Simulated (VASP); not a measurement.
Consider the following.

```xyz
2
Lattice="0.0000 2.8779 2.8779 2.8779 0.0000 2.8779 2.8779 2.8779 0.0000" Properties=species:S:1:pos:R:3 pbc="T T T"
Ag     2.8779     0.0000     2.8779
Br     2.8779     2.8779     2.8779
```

Level of theory: MS2 meta-GGA, VASP's PBE PAW potentials (set 64) (plane waves; VASP). Run with 520 eV cut-off, 9×9×9 Γ-centred mesh, tetrahedra with Blöchl corrections, potentials Ag Br.

Problem. Give the energies of bands 2 to 11 at the high-symmetry points, in eV from the valence-band maximum.

Solution. 
```csv
band,Γ,X,U,L,W
2,-2.65,-4.35,-4.21,-5.28,-4.20
3,-2.65,-2.92,-4.18,-4.15,-3.98
4,-2.64,-2.92,-3.78,-4.15,-3.98
5,-2.64,-2.91,-2.50,-2.34,-2.23
6,-2.64,-2.50,-2.28,-2.34,-2.23
7,-2.03,-2.23,-2.09,-2.01,-2.18
8,-2.03,-2.23,-1.90,0.00,-2.18
9,-2.03,-2.14,-1.17,0.00,-1.43
10,1.01,1.92,3.26,3.99,4.03
11,10.23,7.23,7.04,6.86,7.49
```

The gap is indirect, 1.01 eV, from the valence maximum at L to the conduction minimum at Γ.

The compound is AgBr in the rock salt structure. It was relaxed first.
